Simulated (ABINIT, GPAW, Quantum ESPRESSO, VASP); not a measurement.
Code comparison for MgSe (P1, 2 atoms in the cell)

Self-consistent single point, at a second geometry (atoms moved at random). First geometry:

```
MgSe
1.0
    0.00000     2.73000     2.73000
    2.73000     0.00000     2.73000
    2.73000     2.73000     0.00000
Mg Se
1 1
Cartesian
  0.00000   0.00000   0.00000
  2.73000   2.73000   2.73000
```

Second geometry:
```
CELL_PARAMETERS angstrom
      0.00000     2.73000     2.73000
      2.73000     0.00000     2.73000
      2.73000     2.73000     0.00000
ATOMIC_POSITIONS crystal
  Mg 0.01806 0.99879 0.98566
  Se 0.48194 0.50121 0.51434
```

Shared settings, as Quantum ESPRESSO writes them: occupations = smearing; smearing = fermi-dirac; degauss = 0.000734986 Ry; K_POINTS = automatic 8 8 8 0 0 0. Potentials and cutoffs stand in the table.

```json
[
 {"code": "ABINIT", "model": "PBE, norm-conserving pseudopotentials (PseudoDojo nc-sr-05 PBE standard)", "ΔF from the first geometry (meV/atom)": "9.9", "pressure (GPa)": "2.16", "largest force (eV/Å)": "0.311", "gap on the mesh (eV)": "1.811", "cutoff": "1170 eV"},
 {"code": "Quantum ESPRESSO", "model": "PBE, PseudoDojo standard norm-conserving (PBE) pseudopotentials", "ΔF from the first geometry (meV/atom)": "9.9", "pressure (GPa)": "2.16", "largest force (eV/Å)": "0.311", "gap on the mesh (eV)": "1.811", "cutoff": "90 Ry"},
 {"code": "VASP", "model": "PBE, VASP's PBE PAW potentials (set 64)", "ΔF from the first geometry (meV/atom)": "9.8", "pressure (GPa)": "1.97", "largest force (eV/Å)": "0.313", "gap on the mesh (eV)": "1.797", "cutoff": "300 eV"},
 {"code": "GPAW", "model": "PBE, GPAW PAW datasets PBE (gpaw-data 1.0.1)", "ΔF from the first geometry (meV/atom)": "9.8", "pressure (GPa)": "2.07", "largest force (eV/Å)": "0.312", "gap on the mesh (eV)": "1.817", "cutoff": "800 eV"}
]
```

Gaps are read on the mesh.

The spread over the programs that give each value: ΔF from the first geometry within 0.1 meV/atom; pressure within 0.19 GPa; largest force within 0.002 eV/Å; gap on the mesh within 0.020 eV.

VASP's run is marked for a possible Pulay error in its stress at this cutoff; no cutoff test was made.

The starting cell has typed, rounded lattice constants, without a prior relaxation at this level. For this run, on top of that: atoms moved at random.

Left out of this page: unnamed code, Elk, FLEUR and SIESTA (not drawn, or without a comparable value); CP2K (unsound by tests on forces, stress, charge or solver warnings).
